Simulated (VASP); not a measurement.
# LuZn3 in VASP: a series of runs, part 2 of 2

VASP 6.6.1.

## 4. Single point, PBEsol (18.06 Å³/atom)

This run uses another cell than the first one, of 18.06 Å³/atom.

Contents of INCAR:

```
SYSTEM = LuZn3
PREC = Accurate ; ENCUT = 520
EDIFF = 1E-6 ; ISMEAR = 0
SIGMA = 0.05 ; LREAL = .False.
LASPH = .True. ; NELM = 100
ALGO = Normal ; ISIF = 2
LWAVE = .False. ; LCHARG = .False.
GGA = PS ; NBANDS = 38
```

Contents of KPOINTS:

```
regular mesh
0
Gamma
  8 8 8
  0 0 0
```

Contents of POSCAR:

```
LuZn3
1.0
    4.1645659989      0.0000000000      0.0000000000
    0.0000000000      4.1645659989      0.0000000000
    0.0000000000      0.0000000000      4.1645659989
Lu Zn
1 3
Direct
    0.0000000000      0.0000000000      0.0000000000
    0.0000000000      0.5000000000      0.5000000000
    0.5000000000      0.5000000000      0.0000000000
    0.5000000000      0.0000000000      0.5000000000
```

Potentials or basis: VASP PAW PBE potentials, release 64 (Lu, Zn).

Command:

```sh
> cat potpaw_PBE.64/Lu/POTCAR potpaw_PBE.64/Zn/POTCAR > POTCAR
> mpirun -np 1 vasp_std > vasp.out
```

OUTCAR:

```text
SYSTEM = LuZn3
   PREC = Accurate
   ENCUT = 520
   EDIFF = 1E-6
   ISMEAR = 0
   LREAL = .False.
   LASPH = .True.
   NELM = 100
   ISIF = 2
   GGA = PS

 ion  position               nearest neighbor table
   1  0.000  0.000  0.000-   2 2.94   3 2.94   4 2.94   2 2.94   4 2.94   2 2.94   3 2.94   2 2.94
                             3 2.94   4 2.94   4 2.94   3 2.94
   2  0.000  0.500  0.500-   1 2.94   3 2.94   4 2.94   1 2.94   3 2.94   1 2.94   4 2.94   1 2.94
                             3 2.94   4 2.94   3 2.94   4 2.94
   3  0.500  0.500  0.000-   1 2.94   2 2.94   4 2.94   2 2.94   4 2.94   1 2.94   4 2.94   4 2.94
                             1 2.94   2 2.94   2 2.94   1 2.94
   4  0.500  0.000  0.500-   1 2.94   2 2.94   3 2.94   1 2.94   3 2.94   2 2.94   3 2.94   3 2.94
                             1 2.94   2 2.94   1 2.94   2 2.94

  LATTYP: Found a simple cubic cell.
 ALAT       =     4.1645659989

  Lattice vectors:

 A1 = (   4.1645659989,   0.0000000000,   0.0000000000)
 A2 = (   0.0000000000,   4.1645659989,   0.0000000000)
 A3 = (   0.0000000000,   0.0000000000,   4.1645659989)

Analysis of symmetry for initial positions (statically):
=====================================================================
 Subroutine PRICEL returns:
 Original cell was already a primitive cell.
[... 179 lines left out ...]
 fundamental gap:      0.0285166758
 Fermi energy:         2.3894112501

 k-point     1 :       0.0000    0.0000    0.0000
  band No.  band energies     occupation
      1     -53.5352      2.00000
      2     -24.2192      2.00000
      3     -24.2192      2.00000
      4     -24.2192      2.00000
      5      -6.3420      2.00000
      6      -5.0861      2.00000
[... 973 lines left out ...]
     37       8.4559      0.00000
     38       8.8243      0.00000

 [... further k-points ...]

------------------------ aborting loop because EDIFF is reached ----------------------------------------

  FORCE on cell =-STRESS in cart. coord.  units (eV):
  Direction    XX          YY          ZZ          XY          YZ          ZX
  --------------------------------------------------------------------------------------
  -------------------------------------------------------------------------------------
  Total       -1.1311764     -1.1311764     -1.1311764      0.0000000     -0.0000000     -0.0000000
  in kB      -25.0917906    -25.0917906    -25.0917906      0.0000000     -0.0000000     -0.0000000
  external PRESSURE =     -25.0917906 kB  Pullay stress =       0.0000000 kB

 VOLUME and BASIS-vectors are now :
 -----------------------------------------------------------------------------
  energy-cutoff  :      520.00
  volume of cell :       72.23
      direct lattice vectors                 reciprocal lattice vectors
     4.164565999  0.000000000  0.000000000     0.240121059  0.000000000  0.000000000
     0.000000000  4.164565999  0.000000000     0.000000000  0.240121059  0.000000000
     0.000000000  0.000000000  4.164565999     0.000000000  0.000000000  0.240121059

 POSITION                                       TOTAL-FORCE (eV/Angst)
 -----------------------------------------------------------------------------------
      0.00000      0.00000      0.00000         0.000000      0.000000      0.000000
      0.00000      2.08228      2.08228         0.000000      0.000000      0.000000
      2.08228      2.08228      0.00000         0.000000      0.000000      0.000000
      2.08228      0.00000      2.08228         0.000000      0.000000      0.000000
 -----------------------------------------------------------------------------------
    total drift:                                0.000000     -0.000000     -0.000000

  FREE ENERGIE OF THE ION-ELECTRON SYSTEM (eV)
  ---------------------------------------------------
  free  energy   TOTEN  =       -10.4746929748 eV

  energy  without entropy=      -10.4691343767  energy(sigma->0) =      -10.47191368
```

OSZICAR:

```text
N       E                     dE             d eps       ncg     rms          rms(c)
DAV:   1     0.385031824009E+03    0.38503E+03   -0.26567E+04  3480   0.467E+03
DAV:   2     0.326108907775E+02   -0.35242E+03   -0.34079E+03  2730   0.549E+02
DAV:   3    -0.897234713262E+01   -0.41583E+02   -0.40886E+02  2870   0.160E+02
DAV:   4    -0.111446553657E+02   -0.21723E+01   -0.21575E+01  3438   0.349E+01
DAV:   5    -0.112163908092E+02   -0.71735E-01   -0.71688E-01  3484   0.545E+00    0.641E+00
DAV:   6    -0.105279725429E+02    0.68842E+00   -0.35238E+00  3744   0.322E+01    0.414E+00
DAV:   7    -0.104921651692E+02    0.35807E-01   -0.40546E-01  3318   0.834E+00    0.192E+00
DAV:   8    -0.104758891230E+02    0.16276E-01   -0.52546E-02  3372   0.174E+00    0.223E-01
DAV:   9    -0.104746977783E+02    0.11913E-02   -0.71964E-03  3638   0.130E+00    0.971E-02
DAV:  10    -0.104746937095E+02    0.40688E-05   -0.90555E-04  3534   0.394E-01    0.292E-02
DAV:  11    -0.104746931014E+02    0.60808E-06   -0.10210E-04  3776   0.999E-02    0.137E-02
DAV:  12    -0.104746929041E+02    0.19732E-06   -0.10704E-05  3880   0.458E-02    0.492E-03
DAV:  13    -0.104746929748E+02   -0.70682E-07   -0.27071E-06  2562   0.147E-02
   1 F= -.10474693E+02 E0= -.10471914E+02  d E =-.555860E-02
```

It took 28 s on 1 thread of Intel Xeon 6975P-C (Granite Rapids), shared host; peak memory 0.23 GiB.

Results:

```yaml
Free_energy: -10.4747 eV
Pressure: -2.5 GPa
Band_gap_on_the_k_mesh: zero (an odd number of electrons rules out a gap without spin polarisation)
```

Levels at points of the mesh, in eV from the Fermi level:
```
           k point  band 28  band 29  band 30  band 31  band 32  band 33
(0.00, 0.00, 0.00)    -1.00    -1.00     0.26     0.26     0.26     3.55
(0.50, 0.00, 0.00)    -4.68    -0.12    -0.12    -0.07     1.89     3.39
(0.50, 0.50, 0.00)    -3.56    -3.56    -3.22     0.91     0.91     3.63
(0.50, 0.50, 0.50)    -2.91    -2.91    -2.13    -1.04    -1.04    -1.04
```

Caveat: the PAW data sets were made with another functional, which shifts forces and pressure a little; spin-orbit coupling is left out, which moves the levels of the heavy elements.

## 5. Single point, PBEsol

This run uses another cell than the first one, of 17.54 Å³/atom.

Contents of INCAR:

```
SYSTEM = LuZn3
PREC = Accurate ; ENCUT = 520
EDIFF = 1E-6 ; ISMEAR = 0
SIGMA = 0.05 ; LREAL = .False.
LASPH = .True. ; NELM = 60
ALGO = Normal ; ISIF = 2
LWAVE = .False. ; LCHARG = .True.
GGA = PS ; LELF = .True.
LVHAR = .True. ; NBANDS = 38
```

KPOINTS is that of step 4.

Contents of POSCAR:

```
LuZn3
1.0
    4.1515793497      0.0000000000      0.0000000000
    0.0000000000      4.1104746037      0.0000000000
    0.0000000000      0.0000000000      4.1104746037
Lu Zn
1 3
Direct
    0.0000000000      0.0000000000      0.0000000000
    0.0000000000      0.5000000000      0.5000000000
    0.5000000000      0.5000000000      0.0000000000
    0.5000000000      0.0000000000      0.5000000000
```

Potentials or basis: VASP PAW PBE potentials, release 64 (Lu, Zn).

Command:

```sh
> cat potpaw_PBE.64/Lu/POTCAR potpaw_PBE.64/Zn/POTCAR > POTCAR
> mpirun -np 1 vasp_std > vasp.out
```

OUTCAR:

```text
SYSTEM = LuZn3
   PREC = Accurate
   ENCUT = 520
   EDIFF = 1E-6
   ISMEAR = 0
   LREAL = .False.
   LASPH = .True.
   NELM = 60
   ISIF = 2
   GGA = PS

 ion  position               nearest neighbor table
   1  0.000  0.000  0.000-   2 2.91   2 2.91   2 2.91   2 2.91   4 2.92   4 2.92   3 2.92   3 2.92
                             3 2.92   4 2.92   4 2.92   3 2.92
   2  0.000  0.500  0.500-   1 2.91   1 2.91   1 2.91   1 2.91   3 2.92   4 2.92   4 2.92   3 2.92
                             3 2.92   4 2.92   3 2.92   4 2.92
   3  0.500  0.500  0.000-   4 2.91   4 2.91   4 2.91   4 2.91   2 2.92   1 2.92   1 2.92   2 2.92
                             1 2.92   2 2.92   2 2.92   1 2.92
   4  0.500  0.000  0.500-   3 2.91   3 2.91   3 2.91   3 2.91   2 2.92   2 2.92   1 2.92   1 2.92
                             1 2.92   2 2.92   1 2.92   2 2.92

  LATTYP: Found a simple tetragonal cell.
 ALAT       =     4.1104746037
 C/A-ratio  =     1.0100000000

  Lattice vectors:

 A1 = (   0.0000000000,   4.1104746037,   0.0000000000)
 A2 = (   0.0000000000,   0.0000000000,   4.1104746037)
 A3 = (   4.1515793497,   0.0000000000,   0.0000000000)

Analysis of symmetry for initial positions (statically):
=====================================================================
 Subroutine PRICEL returns:
 Original cell was already a primitive cell.

 Routine SETGRP: Setting up the symmetry group for a
 simple tetragonal supercell.

 Subroutine GETGRP returns: Found 16 space group operations
 (whereof 16 operations were pure point group operations)
 out of a pool of 16 trial point group operations.

The static configuration has the point symmetry D_4h.

Analysis of symmetry for dynamics (positions and initial velocities):
=====================================================================
 Subroutine PRICEL returns:
 Original cell was already a primitive cell.

 Routine SETGRP: Setting up the symmetry group for a
 simple tetragonal supercell.

 Subroutine GETGRP returns: Found 16 space group operations
 (whereof 16 operations were pure point group operations)
 out of a pool of 16 trial point group operations.

The dynamic configuration has the point symmetry D_4h.

 Subroutine INISYM returns: Found 16 space group operations
 (whereof 16 operations are pure point group operations),
 and found     1 'primitive' translations

----------------------------------------------------------------------------------------

                                     Primitive cell

  volume of cell :      70.1451

  direct lattice vectors                    reciprocal lattice vectors
     4.151579350  0.000000000  0.000000000     0.240872188  0.000000000  0.000000000
     0.000000000  4.110474604  0.000000000     0.000000000  0.243280909  0.000000000
     0.000000000  0.000000000  4.110474604     0.000000000  0.000000000  0.243280909

  length of vectors
     4.151579350  4.110474604  4.110474604     0.240872188  0.243280909  0.243280909

  position of ions in fractional coordinates (direct lattice)
     0.000000000  0.000000000  0.000000000
     0.000000000  0.500000000  0.500000000
     0.500000000  0.500000000  0.000000000
     0.500000000  0.000000000  0.500000000

  ion indices of the primitive-cell ions
   primitive index   ion index
                 1           1
                 2           2
                 3           3
                 4           4

----------------------------------------------------------------------------------------

 KPOINTS: regular mesh

Automatic generation of k-mesh.
 Grid dimensions read from file:
 generate k-points for:    8    8    8

 Generating k-lattice:

  Cartesian coordinates                     Fractional coordinates (reciprocal lattice)
     0.030109023  0.000000000  0.000000000     0.125000000  0.000000000  0.000000000
     0.000000000  0.030410114  0.000000000     0.000000000  0.125000000  0.000000000
     0.000000000  0.000000000  0.030410114     0.000000000  0.000000000  0.125000000

  Length of vectors
     0.030109023  0.030410114  0.030410114

  Shift w.r.t. Gamma in fractional coordinates (k-lattice)
     0.000000000  0.000000000  0.000000000

 Subroutine IBZKPT returns following result:
 ===========================================

 Found     75 irreducible k-points:

 Following reciprocal coordinates:
            Coordinates               Weight
  0.000000  0.000000  0.000000      1.000000
  0.125000  0.000000  0.000000      2.000000
  0.250000  0.000000  0.000000      2.000000
  0.375000  0.000000  0.000000      2.000000
  0.500000  0.000000  0.000000      1.000000
  0.000000  0.125000  0.000000      4.000000
[... 16 lines left out ...]
  0.250000  0.500000  0.000000      4.000000
  0.375000  0.500000  0.000000      4.000000
 [... further k-points ...]
   k-points           NKPTS =     75   k-points in BZ     NKDIM =     75   number of bands    NBANDS=     38
   number of dos      NEDOS =    301   number of ions     NIONS =      4
   total plane-waves  NPLWV =  32768
   dimension x,y,z NGX =    32 NGY =   32 NGZ =   32
   dimension x,y,z NGXF=    64 NGYF=   64 NGZF=   64
   ions per type =               1   3
   NGX,Y,Z   is equivalent  to a cutoff of  12.81, 12.94, 12.94 a.u.
   NGXF,Y,Z  is equivalent  to a cutoff of  25.63, 25.88, 25.88 a.u.
 SYSTEM =  LuZn3
   PREC   = accura    normal or accurate (medium, high low for compatibility)
   ISTART =      0    job   : 0-new  1-cont  2-samecut
   ICHARG =      2    charge: 1-file 2-atom 10-const
   ISPIN  =      1    spin polarized calculation?
   LNONCOLLINEAR =      F non collinear calculations
   LSORBIT =      F    spin-orbit coupling
   LASPH  =      T    aspherical Exc in radial PAW
   ENCUT  =  520.0 eV  38.22 Ry    6.18 a.u.   7.72  7.64  7.64*2*pi/ulx,y,z
   NELM   =     60;   NELMIN=  2; NELMDL= -5     # of ELM steps
   EDIFF  = 0.1E-05   stopping-criterion for ELM
   LREAL  =      F    real-space projection
[... 7 lines left out ...]
   TEBEG  =    0.0;   TEEND  =   0.0 temperature during run
   PSTRESS=    0.0 pullay stress
   NELECT =      61.0000    total number of electrons
   NUPDOWN=      -1.0000    fix difference up-down
   EMIN   =  10.00;   EMAX   =-10.00  energy-range for DOS
   EFERMI =   0.00;   METHOD = LEGACY
   ISMEAR =     0;   SIGMA  =   0.05  broadening in eV -4-tet -1-fermi 0-gaus
   EFERMI_NEDOS =   21; number of points for ismear=-14 and -15
   IALGO  =     38    algorithm
   IMIX   =      4    mixing-type and parameters
     AMIX     =   0.40;   BMIX     =  1.00
     AMIX_MAG =   1.60;   BMIX_MAG =  1.00
  volume/ion in A,a.u.               =      17.54       118.34
  Fermi-wavevector in a.u.,A,eV,Ry     =   1.562616  2.952917 33.222293  2.441770
  Thomas-Fermi vector in A             =   2.665508
   LORBIT       =      0    0 simple, 1 ext, 2 COOP (PROOUT), +10 PAW based schemes
   GGA     = PS    functional components
   LHFCALC =     F    Hartree Fock is set to
   AEXX    =    0.0000 exact exchange contribution
   IVDW    =     0    specifies the selected vdW correction
   LEPSILON=     F    determine dielectric tensor
   LRPA    =     F    only Hartree local field effects (RPA)
 non-spin polarized calculation
 Gauss-broadening in eV      SIGMA  =   0.05
  energy-cutoff  :      520.00
  volume of cell :       70.15
 maximum number of plane-waves:      1912
 NGX is ok and might be reduce to    32
   NGX = 15   NGY = 15   NGZ = 15

 number of electron      60.9999921 magnetization

 Free energy of the ion-electron system (eV)
  ---------------------------------------------------
  ext. energy  EPLUGINS =         0.00000000
  ---------------------------------------------------
  free energy    TOTEN  =       -10.49357314 eV

  energy without entropy =      -10.48805998  energy(sigma->0) =      -10.49081656

 E-fermi :   2.5281     XC(G=0): -11.6810

 val. band max:        2.5194304183   @ k =   0.0000   0.3750   0.1250
 cond. band min:       2.5315534424   @ k =   0.0000   0.3750   0.1250
 fundamental gap:      0.0121230241
 Fermi energy:         2.5281021293

 k-point     1 :       0.0000    0.0000    0.0000
  band No.  band energies     occupation
      1     -53.2915      2.00000
      2     -23.9883      2.00000
      3     -23.9860      2.00000
      4     -23.9860      2.00000
      5      -6.3520      2.00000
      6      -5.0091      2.00000
[... 973 lines left out ...]
     37       7.8224      0.00000
     38       9.1756      0.00000

 [... further k-points ...]

------------------------ aborting loop because EDIFF is reached ----------------------------------------

  FORCE on cell =-STRESS in cart. coord.  units (eV):
  Direction    XX          YY          ZZ          XY          YZ          ZX
  --------------------------------------------------------------------------------------
  -------------------------------------------------------------------------------------
  Total       -0.1538566     -0.2022184     -0.2022184     -0.0000000      0.0000000     -0.0000000
  in kB       -3.5142241     -4.6188502     -4.6188502     -0.0000000      0.0000000     -0.0000000
  external PRESSURE =      -4.2506415 kB  Pullay stress =       0.0000000 kB

 VOLUME and BASIS-vectors are now :
 -----------------------------------------------------------------------------
  energy-cutoff  :      520.00
  volume of cell :       70.15
      direct lattice vectors                 reciprocal lattice vectors
     4.151579350  0.000000000  0.000000000     0.240872188  0.000000000  0.000000000
     0.000000000  4.110474604  0.000000000     0.000000000  0.243280909  0.000000000
     0.000000000  0.000000000  4.110474604     0.000000000  0.000000000  0.243280909

 POSITION                                       TOTAL-FORCE (eV/Angst)
 -----------------------------------------------------------------------------------
      0.00000      0.00000      0.00000         0.000000      0.000000      0.000000
      0.00000      2.05524      2.05524         0.000000      0.000000      0.000000
      2.07579      2.05524      0.00000         0.000000      0.000000      0.000000
      2.07579      0.00000      2.05524         0.000000      0.000000      0.000000
 -----------------------------------------------------------------------------------
    total drift:                                0.000000     -0.000000     -0.000000

  FREE ENERGIE OF THE ION-ELECTRON SYSTEM (eV)
  ---------------------------------------------------
  free  energy   TOTEN  =       -10.4935731382 eV

  energy  without entropy=      -10.4880599848  energy(sigma->0) =      -10.49081656
```

stdout:

```text
POSCAR found type information on POSCAR LuZn
 POSCAR found :  2 types and       4 ions
 scaLAPACK will be used
 -----------------------------------------------------------------------------
|                                                                             |
|                                                                             |
|     You enforced a specific xc type in the INCAR file but a different       |
|     I HOPE YOU KNOW WHAT YOU ARE DOING!                                     |
|                                                                             |
 -----------------------------------------------------------------------------

 LDA part: xc-table for (Slater+PW92), standard interpolation
 POSCAR, INCAR and KPOINTS ok, starting setup
 FFT: planning ... GRIDC
 FFT: planning ... GRID_SOFT
 FFT: planning ... GRID
 WAVECAR not read
 entering main loop
```

It took 53 s on 1 thread of Intel Xeon 6975P-C (Granite Rapids), shared host; peak memory 0.31 GiB.

What came out:

| Item | Value |
| --- | --- |
| Free energy | -10.4936 eV |
| Pressure | -0.4 GPa |
| Band gap on the k mesh | zero (an odd number of electrons rules out a gap without spin polarisation) |

Caveat: the PAW data sets were made with another functional, which shifts forces and pressure a little; spin-orbit coupling is left out, which moves the levels of the heavy elements.

## 6. Summary

```csv
cell,gap on the mesh (eV),pressure (GPa)
"a = 4.110 Å, 4 atoms",none,0.3
"a = 4.138 Å, 4 atoms",none,-1.2
"a = 4.165 Å, 4 atoms",none,-2.5
"a = 4.152, b = 4.110, c = 4.110 Å, 4 atoms",none,-0.4
```

Alike in all rows: task single point; level PBEsol; potentials or basis VASP PAW PBE potentials, release 64 (Lu, Zn); no spin polarisation; k mesh 8 × 8 × 8; cutoff (eV) 520; smearing gaussian 0.05 eV.

Caveats: the PAW data sets were made with another functional, which shifts forces and pressure a little; spin-orbit coupling is left out, which moves the levels of the heavy elements.

Absolute energies hang on the potentials; compare differences alone.

The gap in the log of VASP goes by the Fermi energy; the results here count the filled bands.